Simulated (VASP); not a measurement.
# BIr (P-6m2) in VASP: single point with PBEsol+D3(BJ)

Aim: the single point of BIr with PBEsol+D3(BJ).

Everything below comes from runs of VASP 6.6.1. Logs are shortened: lines on timing, memory, paths and dates and some standing lists are left out, and cuts for length are marked.

**1. The cell of the first run**

Symmetry: P-6m2, No. 187, hexagonal system. The conventional cell has a = 2.565 Å, b = 2.565 Å, c = 2.472 Å, α = 90.00°, β = 90.00°, γ = 120.00°. Within 2.6 Å of B (site symmetry -6m2) lie 6 Ir at 1.93 Å and 8 B at 2.47 to 2.56 Å. Ir (site symmetry -6m2) has 6 B at 1.93 Å and 8 Ir at 2.47 to 2.56 Å within 2.6 Å.

**2. Single point, PBEsol+D3(BJ), collinear spin**

Contents of INCAR:

```
SYSTEM = BIr
PREC = Accurate
ENCUT = 560
EDIFF = 1E-6
ISMEAR = -1
SIGMA = 0.05
LREAL = .False.
LASPH = .True.
NELM = 200
ALGO = Normal
ISIF = 2
LWAVE = .False.
LCHARG = .False.
ISPIN = 2
MAGMOM = 2 -2
LORBIT = 11
LMAXMIX = 4
GGA = PS
IVDW = 12
NBANDS = 21
GGA_COMPAT = .False.
```

Contents of KPOINTS:

```
Automatic mesh
0
Gamma
  14 14 13
  0 0 0
```

Contents of POSCAR:

```
BIr
1.0
    2.5645034593      0.0000000000      0.0000000000
   -1.2822517296      2.2209251439      0.0000000000
    0.0000000000      0.0000000000      2.4722799902
B Ir
1 1
Direct
    0.0000000000      0.0000000000      0.5000000000
    0.6666666667      0.3333333333      0.0000000000
```

Potentials or basis: VASP PAW PBE potentials, release 64 (B, Ir_sv_GW).

Launch:

```bash
$ cat potpaw_PBE.64/B/POTCAR potpaw_PBE.64/Ir_sv_GW/POTCAR > POTCAR
$ mpirun -np 1 vasp_std > vasp.out
```

OUTCAR:

```text
SYSTEM = BIr
   PREC = Accurate
   ENCUT = 560
   EDIFF = 1E-6
   ISMEAR = -1
   LREAL = .False.
   LASPH = .True.
   NELM = 200
   ISIF = 2
   ISPIN = 2
   LORBIT = 11
   GGA = PS
   IVDW = 12
 IVDW          = 12

 ion  position               nearest neighbor table
   1  0.000  0.000  0.500-   2 1.93   2 1.93   2 1.93   2 1.93   2 1.93   2 1.93
   2  0.667  0.333  0.000-   1 1.93   1 1.93   1 1.93   1 1.93   1 1.93   1 1.93

  LATTYP: Found a hexagonal cell.
 ALAT       =     2.5645034593
 C/A-ratio  =     0.9640384696

  Lattice vectors:

 A1 = (   2.5645034593,   0.0000000000,   0.0000000000)
 A2 = (  -1.2822517296,   2.2209251439,   0.0000000000)
 A3 = (   0.0000000000,   0.0000000000,   2.4722799902)

Analysis of symmetry for initial positions (statically):
=====================================================================
 Subroutine PRICEL returns:
 Original cell was already a primitive cell.

 Routine SETGRP: Setting up the symmetry group for a
 hexagonal supercell.

 Subroutine GETGRP returns: Found 12 space group operations
 (whereof 12 operations were pure point group operations)
 out of a pool of 24 trial point group operations.

The static configuration has the point symmetry D_3h.

Analysis of symmetry for dynamics (positions and initial velocities):
=====================================================================
 Subroutine PRICEL returns:
 Original cell was already a primitive cell.

 Routine SETGRP: Setting up the symmetry group for a
 hexagonal supercell.

 Subroutine GETGRP returns: Found 12 space group operations
 (whereof 12 operations were pure point group operations)
 out of a pool of 24 trial point group operations.

The dynamic configuration has the point symmetry D_3h.

Analysis of structural, dynamic, and magnetic symmetry:
=====================================================================
 Subroutine PRICEL returns:
 Original cell was already a primitive cell.

 Routine SETGRP: Setting up the symmetry group for a
 hexagonal supercell.

 Subroutine GETGRP returns: Found 12 space group operations
 (whereof 12 operations were pure point group operations)
 out of a pool of 24 trial point group operations.

The overall configuration has the point symmetry D_3h.

 Subroutine INISYM returns: Found 12 space group operations
 (whereof 12 operations are pure point group operations),
 and found     1 'primitive' translations

----------------------------------------------------------------------------------------

                                     Primitive cell

  volume of cell :      14.0810

  direct lattice vectors                    reciprocal lattice vectors
     2.564503459  0.000000000  0.000000000     0.389939033  0.225131406  0.000000000
    -1.282251730  2.220925144  0.000000000     0.000000000  0.450262812  0.000000000
     0.000000000  0.000000000  2.472279990     0.000000000  0.000000000  0.404484930

  length of vectors
     2.564503459  2.564503459  2.472279990     0.450262812  0.450262812  0.404484930

  position of ions in fractional coordinates (direct lattice)
     0.000000000  0.000000000  0.500000000
     0.666666667  0.333333333  0.000000000

  ion indices of the primitive-cell ions
   primitive index   ion index
                 1           1
                 2           2

----------------------------------------------------------------------------------------

 KPOINTS: Automatic mesh

Automatic generation of k-mesh.
 Grid dimensions read from file:
 generate k-points for:   14   14   13

 Generating k-lattice:

  Cartesian coordinates                     Fractional coordinates (reciprocal lattice)
     0.027852788  0.016080815  0.000000000     0.071428571  0.000000000  0.000000000
     0.000000000  0.032161629  0.000000000     0.000000000  0.071428571  0.000000000
     0.000000000  0.000000000  0.031114225     0.000000000  0.000000000  0.076923077

  Length of vectors
     0.032161629  0.032161629  0.031114225

  Shift w.r.t. Gamma in fractional coordinates (k-lattice)
     0.000000000  0.000000000  0.000000000

 Subroutine IBZKPT returns following result:
 ===========================================

 Found    168 irreducible k-points:

 Following reciprocal coordinates:
            Coordinates               Weight
  0.000000  0.000000  0.000000      1.000000
  0.071429  0.000000  0.000000      6.000000
  0.142857  0.000000  0.000000      6.000000
  0.214286 -0.000000  0.000000      6.000000
  0.285714  0.000000  0.000000      6.000000
  0.357143  0.000000  0.000000      6.000000
[... 16 lines left out ...]
  0.285714  0.285714  0.000000      6.000000
  0.357143  0.285714  0.000000      6.000000
 [... further k-points ...]
   k-points           NKPTS =    168   k-points in BZ     NKDIM =    168   number of bands    NBANDS=     21
   number of dos      NEDOS =    301   number of ions     NIONS =      2
   total plane-waves  NPLWV =   8000
   dimension x,y,z NGX =    20 NGY =   20 NGZ =   20
   dimension x,y,z NGXF=    40 NGYF=   40 NGZF=   40
   ions per type =               1   1
   NGX,Y,Z   is equivalent  to a cutoff of  12.97, 12.97, 13.45 a.u.
   NGXF,Y,Z  is equivalent  to a cutoff of  25.93, 25.93, 26.90 a.u.
 SYSTEM =  BIr
   PREC   = accura    normal or accurate (medium, high low for compatibility)
   ISTART =      0    job   : 0-new  1-cont  2-samecut
   ICHARG =      2    charge: 1-file 2-atom 10-const
   ISPIN  =      2    spin polarized calculation?
   LNONCOLLINEAR =      F non collinear calculations
   LSORBIT =      F    spin-orbit coupling
   LASPH  =      T    aspherical Exc in radial PAW
   ENCUT  =  560.0 eV  41.16 Ry    6.42 a.u.   4.95  4.95  4.77*2*pi/ulx,y,z
   NELM   =    200;   NELMIN=  2; NELMDL= -5     # of ELM steps
   EDIFF  = 0.1E-05   stopping-criterion for ELM
   LREAL  =      F    real-space projection
   EDIFFG = 0.1E-04   stopping-criterion for IOM
   NSW    =      0    number of steps for IOM
   IBRION =     -1    ionic relax: 0-MD 1-quasi-New 2-CG
   NFREE  =      0    steps in history (QN), initial steepest desc. (CG)
   ISIF   =      2    stress and relaxation
   ISYM   =      2    0-nonsym 1-usesym 2-fastsym
   POTIM  = 0.5000    time-step for ionic-motion
   TEBEG  =    0.0;   TEEND  =   0.0 temperature during run
   PSTRESS=    0.0 pullay stress
   NELECT =      20.0000    total number of electrons
   NUPDOWN=      -1.0000    fix difference up-down
   EMIN   =  10.00;   EMAX   =-10.00  energy-range for DOS
   EFERMI =   0.00;   METHOD = LEGACY
   ISMEAR =    -1;   SIGMA  =   0.05  broadening in eV -4-tet -1-fermi 0-gaus
   EFERMI_NEDOS =   21; number of points for ismear=-14 and -15
   IALGO  =     38    algorithm
   IMIX   =      4    mixing-type and parameters
     AMIX     =   0.40;   BMIX     =  1.00
     AMIX_MAG =   1.60;   BMIX_MAG =  1.00
  volume/ion in A,a.u.               =       7.04        47.51
  Fermi-wavevector in a.u.,A,eV,Ry     =   1.840235  3.477539 46.075635  3.386464
  Thomas-Fermi vector in A             =   2.892614
   LORBIT       =     11    0 simple, 1 ext, 2 COOP (PROOUT), +10 PAW based schemes
   GGA     = PS    functional components
   LHFCALC =     F    Hartree Fock is set to
   AEXX    =    0.0000 exact exchange contribution
   IVDW    =    12    specifies the selected vdW correction
   LEPSILON=     F    determine dielectric tensor
   LRPA    =     F    only Hartree local field effects (RPA)
 spin polarized calculation
  energy-cutoff  :      560.00
  volume of cell :       14.08
 maximum number of plane-waves:       436
 NGX is ok and might be reduce to    20
   NGX =  9   NGY =  9   NGZ =  9

 number of electron      20.0000000 magnetization      -0.0004299

 number of electron      20.0000000 magnetization       0.0001065

 Free energy of the ion-electron system (eV)
  ---------------------------------------------------
  ext. energy  EPLUGINS =         0.00000000
  ---------------------------------------------------
  free energy    TOTEN  =       -12.73461146 eV

  energy without entropy =      -12.72909236  energy(sigma->0) =      -12.73185191

 E-fermi :  20.0250     XC(G=0): -16.2606

 val. band max:       20.0030575376   @ k =   0.4286   0.1429   0.2308
 cond. band min:      20.0256752896   @ k =   0.0000   0.0000   0.0000
 fundamental gap:      0.0226177520
 Fermi energy:        20.0250125067

 spin component 1

 k-point     1 :       0.0000    0.0000    0.0000
  band No.  band energies     occupation
      1     -75.3474      1.00000
      2     -32.1926      1.00000
      3     -31.8041      1.00000
      4     -31.8041      1.00000
      5       1.0052      1.00000
      6       8.0399      1.00000
[... 13 lines left out ...]
     20      45.2343      0.00000
     21      53.8741      0.00000

 k-point     2 :       0.0714    0.0000    0.0000
  band No.  band energies     occupation
      1     -75.3422      1.00000
      2     -32.1842      1.00000
      3     -31.8697      1.00000
      4     -31.8193      1.00000
      5       1.2048      1.00000
      6       8.1340      1.00000
[... 13 lines left out ...]
     20      47.8548      0.00000
     21      53.1151      0.00000

 k-point     3 :       0.1429    0.0000    0.0000
  band No.  band energies     occupation
      1     -75.3279      1.00000
      2     -32.1606      1.00000
      3     -32.0518      1.00000
      4     -31.8618      1.00000
      5       1.7663      1.00000
      6       8.3554      1.00000
[... 13 lines left out ...]
     20      51.1384      0.00000
     21      51.2852      0.00000
[... 457 lines left out ...]
 k-point    23 :       0.2857    0.2857    0.0000
  band No.  band energies     occupation
      1     -75.2340      1.00000
      2     -32.8172      1.00000
      3     -32.4964      1.00000
      4     -32.0067      1.00000
      5       6.5740      1.00000
      6       8.0318      1.00000
[... 13 lines left out ...]
     20      46.9508      0.00000
     21      50.7149      0.00000

 k-point    24 :       0.3571    0.2857    0.0000
  band No.  band energies     occupation
      1     -75.2309      1.00000
      2     -32.7782      1.00000
      3     -32.5840      1.00000
      4     -32.0016      1.00000
      5       6.9342      1.00000
      6       8.0528      1.00000
[... 13 lines left out ...]
     20      45.8206      0.00000
     21      50.4415      0.00000

 [... further k-points ...]

 spin component 2

 k-point     1 :       0.0000    0.0000    0.0000
  band No.  band energies     occupation
      1     -75.3472      1.00000
      2     -32.1926      1.00000
      3     -31.8041      1.00000
      4     -31.8041      1.00000
      5       1.0054      1.00000
      6       8.0400      1.00000
[... 13 lines left out ...]
     20      45.2344      0.00000
     21      53.8744      0.00000

 k-point     2 :       0.0714    0.0000    0.0000
  band No.  band energies     occupation
      1     -75.3420      1.00000
      2     -32.1842      1.00000
      3     -31.8696      1.00000
      4     -31.8193      1.00000
      5       1.2050      1.00000
      6       8.1342      1.00000
[... 13 lines left out ...]
     20      47.8549      0.00000
     21      53.1154      0.00000

 k-point     3 :       0.1429    0.0000    0.0000
  band No.  band energies     occupation
      1     -75.3277      1.00000
      2     -32.1606      1.00000
      3     -32.0517      1.00000
      4     -31.8618      1.00000
      5       1.7665      1.00000
      6       8.3555      1.00000
[... 13 lines left out ...]
     20      51.1386      0.00000
     21      51.2853      0.00000
[... 457 lines left out ...]
 k-point    23 :       0.2857    0.2857    0.0000
  band No.  band energies     occupation
      1     -75.2338      1.00000
      2     -32.8172      1.00000
      3     -32.4964      1.00000
      4     -32.0067      1.00000
      5       6.5742      1.00000
      6       8.0320      1.00000
[... 13 lines left out ...]
     20      46.9509      0.00000
     21      50.7151      0.00000

 k-point    24 :       0.3571    0.2857    0.0000
  band No.  band energies     occupation
      1     -75.2306      1.00000
      2     -32.7782      1.00000
      3     -32.5840      1.00000
      4     -32.0015      1.00000
      5       6.9343      1.00000
      6       8.0530      1.00000
[... 13 lines left out ...]
     20      45.8208      0.00000
     21      50.4417      0.00000

 [... further k-points ...]

------------------------ aborting loop because EDIFF is reached ----------------------------------------

 Edisp (eV)   -1.28272

 E8    (eV) :    -0.8411

  FORCE on cell =-STRESS in cart. coord.  units (eV):
  Direction    XX          YY          ZZ          XY          YZ          ZX
  --------------------------------------------------------------------------------------
  -------------------------------------------------------------------------------------
  Total      27.53826    27.53826    27.58398     0.00000    -0.00000     0.00000
  in kB    3133.37414  3133.37414  3138.57612     0.00000    -0.00000     0.00000
  external pressure =     3135.11 kB  Pullay stress =        0.00 kB

 VOLUME and BASIS-vectors are now :
 -----------------------------------------------------------------------------
  energy-cutoff  :      560.00
  volume of cell :       14.08
      direct lattice vectors                 reciprocal lattice vectors
     2.564503459  0.000000000  0.000000000     0.389939033  0.225131406  0.000000000
    -1.282251730  2.220925144  0.000000000     0.000000000  0.450262812  0.000000000
     0.000000000  0.000000000  2.472279990     0.000000000  0.000000000  0.404484930

 POSITION                                       TOTAL-FORCE (eV/Angst)
 -----------------------------------------------------------------------------------
      0.00000      0.00000      1.23614         0.000000      0.000000      0.000000
      1.28225      0.74031      0.00000        -0.000000      0.000000      0.000000
 -----------------------------------------------------------------------------------
    total drift:                               -0.000001      0.000000      0.000000

  FREE ENERGIE OF THE ION-ELECTRON SYSTEM (eV)
  ---------------------------------------------------
  free  energy   TOTEN  =       -14.0173266203 eV

  energy  without entropy=      -14.0118075220  energy(sigma->0) =      -14.01456707

 total charge

# of ion       s       p       d       f       tot
--------------------------------------------------
    1        0.826   1.691   0.000   0.000   2.517
    2        4.918   6.275   6.977   0.087  18.256
--------------------------------------------------
tot          5.743   7.966   6.977   0.087  20.773

 magnetization (x)

# of ion       s       p       d       f       tot
--------------------------------------------------
    1       -0.000   0.000   0.000   0.000  -0.000
    2       -0.000   0.000  -0.000   0.000  -0.000
--------------------------------------------------
tot         -0.000   0.000  -0.000   0.000  -0.000
```

Run time: 1.8 min. Hardware: 1 thread of Intel Xeon Platinum 8259CL at 2.50GHz (Skylake/Cascade Lake), shared host; peak memory 0.22 GiB.

What came out:

```yaml
Free_energy: -14.0173 eV
Pressure: 313.5 GPa
Band_gap_on_the_k_mesh: zero (filled and empty bands overlap)
Net_moment: 0.00 μB per cell
Dispersion_energy_per_atom: -0.641 eV
```

Caveat: the cell stands under pressure; the PAW data sets were made with another functional, which shifts forces and pressure a little; spin-orbit coupling is left out, which moves the levels of the heavy elements.

The gap in the log of VASP goes by the Fermi energy; the results here count the filled bands.